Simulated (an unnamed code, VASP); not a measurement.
# Ca2SeO (CuAu-ordered zincblende type (invented)): VASP beside the unnamed code, part 2 of 3

Wanted: the spread between two codes on one cell, functional and k mesh. The cell is generated by rule, not measured, and may not be a known phase. The cell is taken from a series of runs on this material, whose earlier steps may have relaxed, scaled, displaced or heated it; both programs get it as it stands.

VASP 6.6.1 and the unnamed code.

So far: The structure; the unnamed code: zone-centre phonons, PBEsol.

## Step 3: VASP: zone-centre phonons, PBEsol

Level of this step: PBEsol; plane waves and PAW (O, Se, Ca_sv); invented cell (VASP).

The same cell, functional, mesh and smearing now go to VASP, with its own data sets.

Lines of VASP's logs that name or quote its potential files are left out.

Input file INCAR:

```
SYSTEM = Ca2SeO
PREC = Accurate
ENCUT = 600
EDIFF = 1E-08
NELM = 120
ISMEAR = -1
SIGMA = 0.05
LREAL = .FALSE.
ALGO = Normal
GGA = PS
NELECT = 32.16
NBANDS = 22
LORBIT = 11
LWAVE = .FALSE.
LCHARG = .FALSE.
ISIF = 2
IBRION = 8
LASPH = .TRUE.
GGA_COMPAT = .FALSE.
KPAR = 2
```

Input file POSCAR:

```
Ca2SeO
1.0
    4.5698836389      0.0000000000      0.0000000000
    0.0000000000      4.5698836389      0.0000000000
    0.0000000000      0.0000000000      3.9421432650
O Se Ca
1 1 2
Direct
    0.0000000000      0.0000000000      0.0000000000
    0.5000000000      0.5000000000      0.5000000000
    0.0000000000      0.5000000000      0.9998636976
    0.5000000000      0.0000000000      0.0001363024
```

Input file KPOINTS:

```
Automatic mesh
0
Gamma
8 8 8
0 0 0
```

Potentials, in the order of the species: O, Se and Ca_sv (PBE family, release 64).

Started as:

```bash
$ mpirun -np 2 vasp_std
```

The log of the run:

```text
[banner, memory and clock lines left out]
running    2 mpi-ranks, on    1 nodes
 distrk:  each k-point on    1 cores,    2 groups
 distr:  one band on    1 cores,    1 groups

 POSCAR found type information on POSCAR O SeCa
 POSCAR found :  3 types and       4 ions
|                                                                             |
|               ----> ADVICE to this user running VASP <----                  |
|                                                                             |
|     You enforced a specific xc type in the INCAR file but a different       |
|     [... a line on the potential file left out ...]
|     I HOPE YOU KNOW WHAT YOU ARE DOING!                                     |
|                                                                             |

 LDA part: xc-table for (Slater+PW92), standard interpolation
 POSCAR, INCAR and KPOINTS ok, starting setup
 FFT: planning ... GRIDC
 FFT: planning ... GRID_SOFT
 FFT: planning ... GRID
 WAVECAR not read
 entering main loop
       N       E                     dE             d eps       ncg     rms          rms(c)
DAV:   1     0.303064140949E+03    0.30306E+03   -0.16861E+04  3300   0.155E+03
DAV:   2     0.155125605247E+01   -0.30151E+03   -0.28828E+03  3642   0.402E+02
DAV:   3    -0.235123692663E+02   -0.25064E+02   -0.24817E+02  5552   0.972E+01
DAV:   4    -0.246432467484E+02   -0.11309E+01   -0.11269E+01  4720   0.188E+01
DAV:   5    -0.246786910383E+02   -0.35444E-01   -0.35439E-01  4718   0.277E+00BRMIX: very serious problems
 the old and the new charge density differ
 old charge density:    32.00000 new   32.16000
BRMIX: very serious problems
 the old and the new charge density differ
 old charge density:    32.00000 new   32.16000
    0.103E+01
DAV:   6    -0.219248417736E+02    0.27538E+01   -0.15876E+01  4244   0.206E+01    0.499E+00
DAV:   7    -0.217976022061E+02    0.12724E+00   -0.13857E+00  4102   0.769E+00    0.261E+00
DAV:   8    -0.217311609571E+02    0.66441E-01   -0.28801E-01  4156   0.403E+00    0.642E-01
DAV:   9    -0.217280399734E+02    0.31210E-02   -0.77485E-02  5024   0.152E+00    0.267E-01
DAV:  10    -0.217283870805E+02   -0.34711E-03   -0.11767E-02  4160   0.611E-01    0.845E-02
DAV:  11    -0.217285839483E+02   -0.19687E-03   -0.42083E-03  4326   0.379E-01    0.996E-02
DAV:  12    -0.217283974360E+02    0.18651E-03   -0.82876E-04  4276   0.182E-01    0.215E-02
DAV:  13    -0.217284070856E+02   -0.96496E-05   -0.19851E-04  4620   0.730E-02    0.124E-02
DAV:  14    -0.217284062424E+02    0.84325E-06   -0.51264E-05  4200   0.381E-02    0.943E-03
DAV:  15    -0.217284045338E+02    0.17085E-05   -0.91090E-06  4732   0.172E-02    0.118E-03
DAV:  16    -0.217284046095E+02   -0.75629E-07   -0.10541E-06  4368   0.539E-03    0.140E-03
DAV:  17    -0.217284044625E+02    0.14696E-06   -0.79727E-08  3666   0.190E-03    0.649E-04
DAV:  18    -0.217284044605E+02    0.19718E-08   -0.61087E-08  3410   0.130E-03
   1 F= -.21728404E+02 E0= -.21726793E+02  d E =-.322309E-02
 Linear response reoptimize wavefunctions to high precision
DAV:   1    -0.217284044695E+02   -0.89954E-08   -0.43501E-09  3272   0.455E-04
DAV:   2    -0.217284044696E+02   -0.50477E-10   -0.34108E-10  2544   0.132E-04
 Linear response DOF=           7
 Linear response progress:
  Degree of freedom:   1/  7
       N       E                     dE             d eps       ncg     rms          rms(c)
RMM:   1    -0.379960250508E+00   -0.37996E+00    0.28342E-01 14702   0.275E+00
RMM:   2    -0.369415626944E+00    0.10545E-01   -0.24194E-02 13441   0.573E-01    0.117E-01
RMM:   3    -0.370643184180E+00   -0.12276E-02   -0.33309E-03 13148   0.224E-01    0.672E-02
RMM:   4    -0.372146870898E+00   -0.15037E-02   -0.10270E-03 13911   0.142E-01    0.214E-02
RMM:   5    -0.372304888581E+00   -0.15802E-03   -0.22051E-04 14989   0.531E-02    0.700E-03
RMM:   6    -0.372330095916E+00   -0.25207E-04   -0.34299E-05 16530   0.197E-02    0.291E-03
RMM:   7    -0.372295498130E+00    0.34598E-04   -0.82795E-06 15786   0.857E-03    0.739E-04
RMM:   8    -0.372305979016E+00   -0.10481E-04   -0.11240E-05 17590   0.395E-03    0.408E-04
RMM:   9    -0.372306467055E+00   -0.48804E-06   -0.14477E-06 17946   0.177E-03    0.137E-04
RMM:  10    -0.372306644327E+00   -0.17727E-06   -0.29738E-06 18182   0.854E-04    0.114E-04
RMM:  11    -0.372306513138E+00    0.13119E-06   -0.35183E-07 18215   0.438E-04    0.443E-05
RMM:  12    -0.372306481360E+00    0.31778E-07   -0.10513E-06 18567   0.249E-04    0.334E-05
RMM:  13    -0.372306487892E+00   -0.65318E-08   -0.22575E-07 18349   0.154E-04    0.159E-05
RMM:  14    -0.372306464766E+00    0.23126E-07   -0.18026E-07 18131   0.118E-04    0.260E-06
RMM:  15    -0.372306443414E+00    0.21352E-07   -0.11672E-07 18469   0.943E-05    0.126E-06
RMM:  16    -0.372306462341E+00   -0.18927E-07    0.12192E-08 17933   0.857E-05    0.809E-07
[...]
RMM:   2    -0.859709393122E-01    0.21701E-02   -0.45858E-03 10595   0.253E-01    0.772E-02
RMM:   3    -0.864568746973E-01   -0.48594E-03   -0.92945E-04 10337   0.999E-02    0.409E-02
RMM:   4    -0.870913304539E-01   -0.63446E-03   -0.27472E-04 10318   0.635E-02    0.113E-02
RMM:   5    -0.870711642514E-01    0.20166E-04   -0.54095E-05 10133   0.273E-02    0.514E-03
RMM:   6    -0.871006995016E-01   -0.29535E-04   -0.98704E-06 11527   0.100E-02    0.290E-03
[...]
RMM:   1    -0.462359255371E+00   -0.46236E+00    0.10479E+00  8691   0.100E+01
RMM:   2    -0.418785529881E+00    0.43574E-01   -0.10069E-01 11883   0.195E+00    0.181E-01
RMM:   3    -0.420077348484E+00   -0.12918E-02   -0.19612E-02 14284   0.609E-01    0.138E-01
RMM:   4    -0.420703725679E+00   -0.62638E-03   -0.34222E-03 15999   0.251E-01    0.657E-02
RMM:   5    -0.420782188922E+00   -0.78463E-04   -0.69694E-04 16892   0.105E-01    0.165E-02
RMM:   6    -0.420794368515E+00   -0.12180E-04   -0.21301E-04 16998   0.471E-02    0.490E-03
RMM:   7    -0.420764947604E+00    0.29421E-04   -0.50942E-05 17446   0.238E-02    0.342E-03
RMM:   8    -0.420760212936E+00    0.47347E-05   -0.23987E-05 16712   0.145E-02    0.267E-03
RMM:   9    -0.420753673292E+00    0.65396E-05   -0.18022E-05 17638   0.859E-03    0.568E-04
RMM:  10    -0.420753812206E+00   -0.13891E-06   -0.13145E-05 18388   0.565E-03    0.284E-04
RMM:  11    -0.420753942596E+00   -0.13039E-06   -0.10820E-05 18625   0.407E-03    0.232E-04
RMM:  12    -0.420752780296E+00    0.11623E-05   -0.78884E-06 18138   0.326E-03    0.209E-04
RMM:  13    -0.420754060545E+00   -0.12802E-05   -0.57044E-06 18098   0.263E-03    0.905E-05
RMM:  14    -0.420754159611E+00   -0.99066E-07   -0.42751E-06 19002   0.215E-03    0.106E-04
RMM:  15    -0.420754176499E+00   -0.16889E-07   -0.37082E-06 17870   0.184E-03    0.102E-04
RMM:  16    -0.420754298259E+00   -0.12176E-06   -0.28260E-06 18990   0.157E-03    0.122E-04
RMM:  17    -0.420754400196E+00   -0.10194E-06   -0.18099E-06 17972   0.137E-03    0.134E-04
RMM:  18    -0.420754359653E+00    0.40543E-07   -0.17011E-06 16766   0.121E-03    0.166E-04
RMM:  19    -0.420754697642E+00   -0.33799E-06   -0.12332E-06 15314   0.111E-03    0.145E-04
 first order change of Fermi-energy   0.19453E-04
 force on displaced ion       3 direction 1 :  -6.342   0.000   0.000
 Linear response progress:
  Degree of freedom:   6/  7
       N       E                     dE             d eps       ncg     rms          rms(c)
RMM:   1    -0.459507416834E+00   -0.45951E+00    0.13822E+00  8684   0.106E+01
RMM:   2    -0.403382454007E+00    0.56125E-01   -0.12492E-01 11924   0.209E+00    0.213E-01
RMM:   3    -0.403497347021E+00   -0.11489E-03   -0.23707E-02 14679   0.711E-01    0.134E-01
RMM:   4    -0.404127846156E+00   -0.63050E-03   -0.48480E-03 16151   0.275E-01    0.844E-02
RMM:   5    -0.403879679581E+00    0.24817E-03   -0.61277E-04 15502   0.133E-01    0.136E-02
RMM:   6    -0.403992198376E+00   -0.11252E-03   -0.20008E-04 15876   0.632E-02    0.190E-02
RMM:   7    -0.403950191969E+00    0.42006E-04   -0.46497E-05 17361   0.282E-02    0.720E-03
RMM:   8    -0.403926588327E+00    0.23604E-04   -0.15944E-05 17895   0.130E-02    0.314E-03
RMM:   9    -0.403918187086E+00    0.84012E-05   -0.94531E-06 17831   0.712E-03    0.113E-03
RMM:  10    -0.403912958795E+00    0.52283E-05   -0.64969E-06 18361   0.437E-03    0.241E-04
RMM:  11    -0.403914304928E+00   -0.13461E-05   -0.45714E-06 18597   0.282E-03    0.516E-05
RMM:  12    -0.403914873456E+00   -0.56853E-06   -0.28912E-06 19392   0.210E-03    0.978E-05
RMM:  13    -0.403914833692E+00    0.39764E-07   -0.23932E-06 17926   0.172E-03    0.395E-05
RMM:  14    -0.403915283811E+00   -0.45012E-06   -0.18851E-06 18132   0.148E-03    0.188E-05
[...]
RMM:  21    -0.403915963735E+00   -0.27449E-07   -0.30819E-07 18132   0.789E-04    0.848E-05
RMM:  22    -0.403916000552E+00   -0.36817E-07   -0.20453E-07 17662   0.738E-04    0.952E-05
RMM:  23    -0.403916065116E+00   -0.64563E-07   -0.15375E-07 16848   0.695E-04    0.102E-04
RMM:  24    -0.403916125410E+00   -0.60294E-07   -0.89255E-08 17002   0.654E-04    0.108E-04
RMM:  25    -0.403916147112E+00   -0.21703E-07   -0.44986E-08 16324   0.615E-04    0.117E-04
RMM:  26    -0.403916184893E+00   -0.37781E-07   -0.21313E-10 16199   0.581E-04    0.123E-04
RMM:  27    -0.403916213871E+00   -0.28978E-07    0.37670E-08 16231   0.549E-04    0.130E-04
RMM:  28    -0.403916232718E+00   -0.18846E-07    0.61819E-08 15187   0.519E-04    0.137E-04
 first order change of Fermi-energy   0.72710E-04
 force on displaced ion       3 direction 2 :   0.000  -6.815   0.000
 Linear response progress:
  Degree of freedom:   7/  7
       N       E                     dE             d eps       ncg     rms          rms(c)
RMM:   1    -0.444724442099E+00   -0.44472E+00    0.89524E-01  6420   0.977E+00
RMM:   2    -0.415429295595E+00    0.29295E-01   -0.77687E-02  8675   0.164E+00    0.191E-01
RMM:   3    -0.417189054349E+00   -0.17598E-02   -0.16105E-02 10228   0.532E-01    0.146E-01
RMM:   4    -0.417625153162E+00   -0.43610E-03   -0.24922E-03 11172   0.218E-01    0.560E-02
RMM:   5    -0.417767702422E+00   -0.14255E-03   -0.60419E-04 11441   0.847E-02    0.262E-02
RMM:   6    -0.417776930837E+00   -0.92284E-05   -0.97916E-05 11904   0.418E-02    0.624E-03
RMM:   7    -0.417760825386E+00    0.16105E-04   -0.51622E-05 11371   0.214E-02    0.575E-03
RMM:   8    -0.417753096337E+00    0.77290E-05   -0.25075E-05 11802   0.118E-02    0.126E-03
RMM:   9    -0.417746489884E+00    0.66065E-05   -0.18813E-05 12793   0.766E-03    0.160E-04
RMM:  10    -0.417747679906E+00   -0.11900E-05   -0.14382E-05 12824   0.529E-03    0.579E-04
RMM:  11    -0.417748009090E+00   -0.32918E-06   -0.11271E-05 13254   0.404E-03    0.581E-04
RMM:  12    -0.417747520232E+00    0.48886E-06   -0.85763E-06 12780   0.332E-03    0.321E-04
RMM:  13    -0.417747775007E+00   -0.25478E-06   -0.68859E-06 12582   0.276E-03    0.372E-04
RMM:  14    -0.417747576502E+00    0.19851E-06   -0.51560E-06 11030   0.250E-03    0.124E-04
[...]
RMM:  29    -0.417751441517E+00    0.23597E-08   -0.28696E-07 13130   0.430E-04    0.391E-06
RMM:  30    -0.417751442069E+00   -0.55271E-09   -0.25424E-07 12429   0.393E-04    0.814E-06
RMM:  31    -0.417751438117E+00    0.39525E-08   -0.20376E-07 12228   0.362E-04    0.124E-05
RMM:  32    -0.417751444749E+00   -0.66321E-08   -0.17740E-07 11344   0.334E-04    0.152E-05
RMM:  33    -0.417751438817E+00    0.59321E-08   -0.14432E-07 12146   0.310E-04    0.188E-05
RMM:  34    -0.417751445987E+00   -0.71703E-08   -0.13763E-07 11118   0.287E-04    0.208E-05
RMM:  35    -0.417751448403E+00   -0.24159E-08   -0.11005E-07 10768   0.268E-04    0.229E-05
RMM:  36    -0.417751456775E+00   -0.83724E-08   -0.98492E-08 11563   0.251E-04    0.242E-05
 first order change of Fermi-energy  -0.96673E-03
 force on displaced ion       3 direction 3 :   0.000   0.000  -1.808
 Linear response finished
```

(Part 2 of 3 ends here.)

[Lines on the potential files, build, host, timing and source positions are cut from VASP's logs without a mark.]

[Logs are printed without paths, hosts, clocks, repeated set-up lines and the standing remarks that a program may print on its own settings, such as how far it seeks lower states.]

[Hosts, paths, dates, database ids (printed as entryN), source tags and the programs' standing remarks are cut or masked in the printed files.]

[VASP runs that did not converge can be left out without a line of their own.]
